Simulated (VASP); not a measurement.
Method: PBEsol GGA, VASP's PBE PAW potentials (set 64) (plane waves; VASP 6.6.1).

VASP ran on this input.

**POSCAR**
```
Lu
1
    1.7282631991    -2.9934397532     0.0000000000
    1.7282631991     2.9934397532     0.0000000000
    0.0000000000     0.0000000000     5.3737035039
Lu
2
Direct
  0.3333330000   0.6666670000   0.2500000000
  0.6666670000   0.3333330000   0.7500000000
```

KPOINTS:
```
Automatic mesh
0
Gamma
12 12 6
0 0 0
```

### INCAR
```
SYSTEM=Lu
PREC=Accurate; ENCUT=480; LREAL=.False.
LASPH=.True.
EDIFF=1E-7; NELM=100; ALGO=Normal
LMAXMIX=6
ISMEAR=1; SIGMA=0.1
GGA=PS
IBRION=2; NSW=40; ISIF=3
EDIFFG=-0.01; PSTRESS=20
LWAVE=.False.; LCHARG=.False.
```

POTCAR, in this order: Lu_3 (PBE.64 set). Program: vasp_std.

Energy and stress use the plane-wave basis of the starting cell.

### Question
Estimate the energy per atom (σ→0), volume per atom, band gap (on the k-mesh).

### Answer

The energy per atom (σ→0) is -4.868 eV/atom and the band gap (on the k-mesh) is none (metal, semimetal or under 0.01 eV). The volume per atom comes out as 26.85 Å³/atom.

**OSZICAR**
```
...
   5 F= -.90650532E+01 E0= -.90656925E+01  d E =-.437358E-04
       N       E                     dE             d eps       ncg     rms          rms(c)
DAV:   1    -0.973552162052E+01   -0.47833E-04   -0.17355E-03  2994   0.608E-01    0.323E-02
DAV:   2    -0.973549803581E+01    0.23585E-04   -0.53456E-05  3311   0.107E-01    0.181E-02
DAV:   3    -0.973548528997E+01    0.12746E-04   -0.14355E-05  3806   0.494E-02    0.910E-03
DAV:   4    -0.973548514898E+01    0.14099E-06   -0.15784E-06  2676   0.118E-02    0.359E-03
DAV:   5    -0.973548510861E+01    0.40373E-07   -0.59815E-08  1304   0.541E-03
   6 F= -.90650569E+01 E0= -.90656770E+01  d E =-.474869E-04
```

The compound is Lu in the hcp structure. This run relaxes it under an external pressure of 2 GPa. The F and E0 in OSZICAR's summary lines include the pressure–volume term, which the energy per atom above leaves out. Symmetry was kept, so distortions that lower it aren't found.
